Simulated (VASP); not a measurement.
VASP runs on NiSi2 (fluorite) share one base input (PBE GGA, plane waves, VASP's PBE PAW potentials (set 64)) and change the settings named in each case.

File POSCAR:
```
NiSi2
1
    0.0000000000     2.6902320000     2.7503790000
    2.7133950000     0.0000000000     2.7503790000
    2.7133950000     2.6902320000     0.0000000000
Si Ni
2 1
Direct
  0.2500000000   0.2500000000   0.2500000000
  0.7500000000   0.7500000000   0.7500000000
 -0.0123180000   0.0123180000   0.0123180000
```

KPOINTS:
```
Automatic mesh
0
Gamma
9 9 9
0 0 0
```

**INCAR**
```
# general
SYSTEM  = NiSi2
PREC    = Accurate
ENCUT   = 400
LREAL   = .FALSE.
LASPH   = .TRUE.

# electronic loop
EDIFF   = 1E-6
NELM    = 100
ALGO    = Normal
LMAXMIX = 4

# smearing
ISMEAR  = 1
SIGMA   = 0.1

# functional
GGA     = PE

# ions
ISIF    = 2

# output
LWAVE   = .FALSE.
LCHARG  = .FALSE.
```

POTCAR, in this order: Si Ni (PBE.64 set). Program: vasp_std.

```csv
change,E(σ→0) (eV/atom),pressure (GPa),largest force (eV/Å),−TS (eV)
base run,-5.7832,1.30,0.635,0.0006
"LDAU = .TRUE., LDAUJ = 0 0, LDAUL = -1 2, LDAUTYPE = 2, LDAUU = 0 1.0",-5.5715,0.47,0.617,0.0005
"LDAU = .TRUE., LDAUJ = 0 0, LDAUL = -1 2, LDAUTYPE = 2, LDAUU = 0 2.0",-5.3658,-0.42,0.596,0.0002
"LDAU = .TRUE., LDAUJ = 0 0, LDAUL = -1 2, LDAUTYPE = 2, LDAUU = 0 3.0",-5.1665,-1.40,0.574,-0.0003
"LDAU = .TRUE., LDAUJ = 0 0, LDAUL = -1 2, LDAUTYPE = 2, LDAUU = 0 4.0",-4.9742,-2.50,0.551,-0.0007
"LDAU = .TRUE., LDAUJ = 0 0, LDAUL = -1 2, LDAUTYPE = 2, LDAUU = 0 5.0",-4.7893,-3.64,0.525,-0.0008
"LDAU = .TRUE., LDAUJ = 0 0, LDAUL = -1 2, LDAUTYPE = 2, LDAUU = 0 6.0",-4.6125,[?],[?],[?]
"LDAU = .TRUE., LDAUJ = 0 0, LDAUL = -1 2, LDAUTYPE = 2, LDAUU = 0 8.0",-4.2853,-7.47,0.442,0.0009
"LDAU = .TRUE., LDAUJ = 0 0, LDAUL = -1 2, LDAUTYPE = 2, LDAUU = 0 5.0, LMAXMIX = 2",-4.7893,-3.63,0.525,-0.0008
```

### Question
Complete the blanks.

### Answer

- LDAU = .TRUE., LDAUJ = 0 0, LDAUL = -1 2, LDAUTYPE = 2, LDAUU = 0 6.0, pressure (GPa): -4.77
- LDAU = .TRUE., LDAUJ = 0 0, LDAUL = -1 2, LDAUTYPE = 2, LDAUU = 0 6.0, largest force (eV/Å): 0.499
- LDAU = .TRUE., LDAUJ = 0 0, LDAUL = -1 2, LDAUTYPE = 2, LDAUU = 0 6.0, −TS (eV): -0.0006

Energies of different potentials or functionals have different zeros.

Left out are runs that ran out of time, are held back, or changed the cell or the kind of run, fixed moments of cells without a moment, rows past the twelfth, gaps on odd meshes, pressures of charged cells and columns that move by less than the noise.

The compound is NiSi2 in the fluorite structure. The cell was not relaxed at this level, it is distorted from the ideal structure. The run is not spin-polarised, so no magnetic state was tried.
